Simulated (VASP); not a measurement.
# TiAs (F-43m) in VASP: single point with PBE

Aim: the single point of TiAs with PBE.

Program: VASP 6.6.1. These are calculated values, not measurements. Logs are shortened: lines on timing, memory, paths and dates and some standing lists are left out, and cuts for length are marked.

## 1. The cell of the first run

Symmetry: F-43m, No. 216, cubic system. The conventional cell has a = 5.763 Å, b = 5.763 Å, c = 5.763 Å, α = 90.00°, β = 90.00°, γ = 90.00°. Ti (site symmetry -43m) has 4 As at 2.50 Å within 3.3 Å. Within 3.3 Å of As (site symmetry -43m) lie 4 Ti at 2.50 Å.

## 2. Single point, PBE

INCAR

```
SYSTEM = TiAs
PREC = Accurate
ENCUT = 500
EDIFF = 1E-6
ISMEAR = -1
SIGMA = 0.03
LREAL = .FALSE.
LASPH = .TRUE.
NELM = 120
ALGO = Normal
ISIF = 2
LWAVE = .FALSE.
LCHARG = .FALSE.
GGA = PE
NBANDS = 16
GGA_COMPAT = .FALSE.
```

KPOINTS

```
regular mesh
0
G
  5 5 5
  0 0 0
```

POSCAR

```
TiAs
1.0
    0.0000000000      2.8815700000      2.8815700000
    2.8815700000      0.0000000000      2.8815700000
    2.8815700000      2.8815700000      0.0000000000
Ti As
1 1
Direct
    0.0000000000      0.0000000000      0.0000000000
    0.7500000000      0.7500000000      0.7500000000
```

Potentials or basis: VASP PAW PBE potentials, release 64 (Ti_sv, As).

Run with:

```sh
$ cat potpaw_PBE.64/Ti_sv/POTCAR potpaw_PBE.64/As/POTCAR > POTCAR
$ mpirun -np 1 vasp_std > vasp.out
```

OUTCAR:

```text
SYSTEM = TiAs
   PREC = Accurate
   ENCUT = 500
   EDIFF = 1E-6
   ISMEAR = -1
   LREAL = .FALSE.
   LASPH = .TRUE.
   NELM = 120
   ISIF = 2
   GGA = PE

 ion  position               nearest neighbor table
   1  0.000  0.000  0.000-   2 2.50   2 2.50   2 2.50   2 2.50
   2  0.750  0.750  0.750-   1 2.50   1 2.50   1 2.50   1 2.50

  LATTYP: Found a face centered cubic cell.
 ALAT       =     5.7631400000

  Lattice vectors:

 A1 = (   0.0000000000,   2.8815700000,   2.8815700000)
 A2 = (   2.8815700000,   0.0000000000,   2.8815700000)
 A3 = (   2.8815700000,   2.8815700000,   0.0000000000)

Analysis of symmetry for initial positions (statically):
=====================================================================
 Subroutine PRICEL returns:
 Original cell was already a primitive cell.

 Routine SETGRP: Setting up the symmetry group for a
 face centered cubic supercell.

 Subroutine GETGRP returns: Found 24 space group operations
 (whereof 24 operations were pure point group operations)
 out of a pool of 48 trial point group operations.

The static configuration has the point symmetry T_d .

Analysis of symmetry for dynamics (positions and initial velocities):
=====================================================================
 Subroutine PRICEL returns:
 Original cell was already a primitive cell.

 Routine SETGRP: Setting up the symmetry group for a
 face centered cubic supercell.

 Subroutine GETGRP returns: Found 24 space group operations
 (whereof 24 operations were pure point group operations)
 out of a pool of 48 trial point group operations.

The dynamic configuration has the point symmetry T_d .

 Subroutine INISYM returns: Found 24 space group operations
 (whereof 24 operations are pure point group operations),
 and found     1 'primitive' translations

----------------------------------------------------------------------------------------

                                     Primitive cell

  volume of cell :      47.8539

  direct lattice vectors                    reciprocal lattice vectors
     0.000000000  2.881570000  2.881570000    -0.173516521  0.173516521  0.173516521
     2.881570000  0.000000000  2.881570000     0.173516521 -0.173516521  0.173516521
     2.881570000  2.881570000  0.000000000     0.173516521  0.173516521 -0.173516521
[... 64 lines left out ...]
   LNONCOLLINEAR =      F non collinear calculations
   LSORBIT =      F    spin-orbit coupling
   LASPH  =      T    aspherical Exc in radial PAW
   ENCUT  =  500.0 eV  36.75 Ry    6.06 a.u.   7.43  7.43  7.43*2*pi/ulx,y,z
   NELM   =    120;   NELMIN=  2; NELMDL= -5     # of ELM steps
   EDIFF  = 0.1E-05   stopping-criterion for ELM
   LREAL  =      F    real-space projection
   EDIFFG = 0.1E-04   stopping-criterion for IOM
   NSW    =      0    number of steps for IOM
   IBRION =     -1    ionic relax: 0-MD 1-quasi-New 2-CG
   NFREE  =      0    steps in history (QN), initial steepest desc. (CG)
   ISIF   =      2    stress and relaxation
   ISYM   =      2    0-nonsym 1-usesym 2-fastsym
   POTIM  = 0.5000    time-step for ionic-motion
   TEBEG  =    0.0;   TEEND  =   0.0 temperature during run
   PSTRESS=    0.0 pullay stress
   NELECT =      17.0000    total number of electrons
   NUPDOWN=      -1.0000    fix difference up-down
   EMIN   =  10.00;   EMAX   =-10.00  energy-range for DOS
   EFERMI =   0.00;   METHOD = LEGACY
   ISMEAR =    -1;   SIGMA  =   0.03  broadening in eV -4-tet -1-fermi 0-gaus
   EFERMI_NEDOS =   21; number of points for ismear=-14 and -15
   IALGO  =     38    algorithm
   IMIX   =      4    mixing-type and parameters
     AMIX     =   0.40;   BMIX     =  1.00
     AMIX_MAG =   1.60;   BMIX_MAG =  1.00
  volume/ion in A,a.u.               =      23.93       161.47
  Fermi-wavevector in a.u.,A,eV,Ry     =   1.159450  2.191042 18.290638  1.344324
  Thomas-Fermi vector in A             =   2.296042
   LORBIT       =      0    0 simple, 1 ext, 2 COOP (PROOUT), +10 PAW based schemes
   GGA     = PE    functional components
   LHFCALC =     F    Hartree Fock is set to
   AEXX    =    0.0000 exact exchange contribution
   IVDW    =     0    specifies the selected vdW correction
   LEPSILON=     F    determine dielectric tensor
   LRPA    =     F    only Hartree local field effects (RPA)
 non-spin polarized calculation
  energy-cutoff  :      500.00
  volume of cell :       47.85
 maximum number of plane-waves:      1243
 NGX is ok and might be reduce to    30
   NGX = 15   NGY = 15   NGZ = 15

 number of electron      16.9999992 magnetization

 Free energy of the ion-electron system (eV)
  ---------------------------------------------------
  ext. energy  EPLUGINS =         0.00000000
  ---------------------------------------------------
  free energy    TOTEN  =       -13.06918022 eV

  energy without entropy =      -13.05973111  energy(sigma->0) =      -13.06445567

 E-fermi :   4.6045     XC(G=0):  -9.5063

 val. band max:        4.5954537565   @ k =   0.2000   0.2000   0.0000
 cond. band min:       4.7544534969   @ k =  -0.2000   0.2000   0.0000
 fundamental gap:      0.1589997404
 Fermi energy:         4.6045485545

 k-point     1 :       0.0000    0.0000    0.0000
  band No.  band energies     occupation
      1     -53.0174      2.00000
      2     -29.2691      2.00000
      3     -29.2691      2.00000
      4     -29.2691      2.00000
      5      -6.8501      2.00000
      6       2.1059      2.00000
[... 167 lines left out ...]
      3     -29.2826      2.00000
      4     -29.2777      2.00000
      5      -5.7116      2.00000
      6       1.0067      2.00000
[... 8 lines left out ...]
     15      12.0108      0.00000
     16      12.9373      0.00000

------------------------ aborting loop because EDIFF is reached ----------------------------------------

  FORCE on cell =-STRESS in cart. coord.  units (eV):
  Direction    XX          YY          ZZ          XY          YZ          ZX
  --------------------------------------------------------------------------------------
  -------------------------------------------------------------------------------------
  Total        0.0346190      0.0346190      0.0346190      0.0000000      0.0000000      0.0000000
  in kB        1.1590657      1.1590657      1.1590657      0.0000000      0.0000000      0.0000000
  external PRESSURE =       1.1590657 kB  Pullay stress =       0.0000000 kB

 VOLUME and BASIS-vectors are now :
 -----------------------------------------------------------------------------
  energy-cutoff  :      500.00
  volume of cell :       47.85
      direct lattice vectors                 reciprocal lattice vectors
     0.000000000  2.881570000  2.881570000    -0.173516521  0.173516521  0.173516521
     2.881570000  0.000000000  2.881570000     0.173516521 -0.173516521  0.173516521
     2.881570000  2.881570000  0.000000000     0.173516521  0.173516521 -0.173516521

 POSITION                                       TOTAL-FORCE (eV/Angst)
 -----------------------------------------------------------------------------------
      0.00000      0.00000      0.00000        -0.000000     -0.000000     -0.000000
      4.32235      4.32235      4.32235         0.000000      0.000000      0.000000
 -----------------------------------------------------------------------------------
    total drift:                               -0.000000     -0.000000     -0.000000

  FREE ENERGIE OF THE ION-ELECTRON SYSTEM (eV)
  ---------------------------------------------------
  free  energy   TOTEN  =       -13.0691802247 eV

  energy  without entropy=      -13.0597311061  energy(sigma->0) =      -13.06445567
```

OSZICAR:

```text
N       E                     dE             d eps       ncg     rms          rms(c)
DAV:   1     0.123689080904E+03    0.12369E+03   -0.76909E+03   320   0.979E+02
DAV:   2    -0.667879558459E+01   -0.13037E+03   -0.12393E+03   360   0.288E+02
DAV:   3    -0.154592254732E+02   -0.87804E+01   -0.86890E+01   512   0.719E+01
DAV:   4    -0.156216563118E+02   -0.16243E+00   -0.16220E+00   408   0.927E+00
DAV:   5    -0.156290509425E+02   -0.73946E-02   -0.73945E-02   440   0.163E+00    0.101E+01
DAV:   6    -0.133257974631E+02    0.23033E+01   -0.10776E+01   416   0.341E+01    0.508E+00
DAV:   7    -0.130792154705E+02    0.24658E+00   -0.17238E+00   320   0.151E+01    0.222E+00
DAV:   8    -0.131147510612E+02   -0.35536E-01   -0.27690E-01   456   0.576E+00    0.153E+00
DAV:   9    -0.130688737934E+02    0.45877E-01   -0.12999E-01   352   0.430E+00    0.188E-01
DAV:  10    -0.130691534207E+02   -0.27963E-03   -0.59432E-03   384   0.762E-01    0.103E-01
DAV:  11    -0.130693878641E+02   -0.23444E-03   -0.67213E-04   416   0.258E-01    0.108E-01
DAV:  12    -0.130691781875E+02    0.20968E-03   -0.53751E-04   392   0.273E-01    0.810E-03
DAV:  13    -0.130691799035E+02   -0.17160E-05   -0.19808E-05   400   0.403E-02    0.292E-03
DAV:  14    -0.130691802247E+02   -0.32121E-06   -0.42175E-07   352   0.576E-03
   1 F= -.13069180E+02 E0= -.13064456E+02  d E =-.944912E-02
```

stdout:

```text
POSCAR found type information on POSCAR TiAs
 POSCAR found :  2 types and       2 ions
 scaLAPACK will be used
 LDA part: xc-table for (Slater+PW92), standard interpolation
 POSCAR, INCAR and KPOINTS ok, starting setup
 FFT: planning ... GRIDC
 FFT: planning ... GRID_SOFT
 FFT: planning ... GRID
 WAVECAR not read
 entering main loop
```

Wall time 4.7 s (1 thread of AMD EPYC 9R45 (Zen 5), shared host); peak memory 0.13 GiB.

What came out:

```
Free energy            : -13.0692 eV
Pressure               : 0.1 GPa
Band gap on the k mesh : zero (an odd number of electrons rules out a gap without spin polarisation)
```

Levels at points of the mesh, in eV from the Fermi level:
```csv
k point,band 6,band 7,band 8,band 9,band 10,band 11
"(0.00, 0.00, 0.00)",-2.50,-2.50,-2.50,0.40,0.40,2.87
```

Caveat: the k points lie up to 0.38 Å⁻¹ apart, too coarse for converged energies and pressures of a metal.
